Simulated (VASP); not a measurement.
## GaBi (relaxed from the layered h-BN type structure, space group P6_3/mmc): computed properties

The numbers are results of PBEsol GGA, VASP's PBE PAW potentials (set 64) (plane waves; VASP), not measurements.

| Item | Result |
|---|---|
| space group | P6_3/mmc (194) |
| cell | a = 4.8430 Å, b = 4.8430 Å, c = 6.0232 Å, α = 90.00°, β = 90.00°, γ = 120.00° |
| volume per atom | 30.59 Å³/atom |
| band gap (over mesh and band path) | none (metal, semimetal or under 0.01 eV) |
| density | 7.57 g/cm³ |

BiGa is modelled in the hexagonal space group P6₃/mmc (No. 194), Pearson symbol hP4. Cell: a = 4.843 Å, b = 4.843 Å, c = 6.023 Å, α = 90.00°, β = 90.00°, γ = 120.00°. Ga on 2c is coordinated by 3 Bi at 2.796 Å and 2 Bi at 3.012 Å (trigonal bipyramidal). Bi on 2d is surrounded by 3 Ga at 2.796 Å and 2 Ga at 3.012 Å (trigonal bipyramidal). (Neighbours: up to the widest gap in distance over summed covalent radii, below 1.35, at either atom.)

The layers closed up in the relaxation: each atom has two neighbours at 3.012 Å in the adjacent layers besides three at 2.796 Å in its own, so this is no longer a crystal of weakly bound layers. Unless said otherwise, spin-orbit coupling is left out, though it shifts the bands of the heavy elements here.

The structure was generated: GaBi was put into the layered h-BN type type (P6_3/mmc), which need not be its known phase. It was relaxed first, which changed the volume by -41 %. Symmetry was kept, so distortions that lower it aren't found.
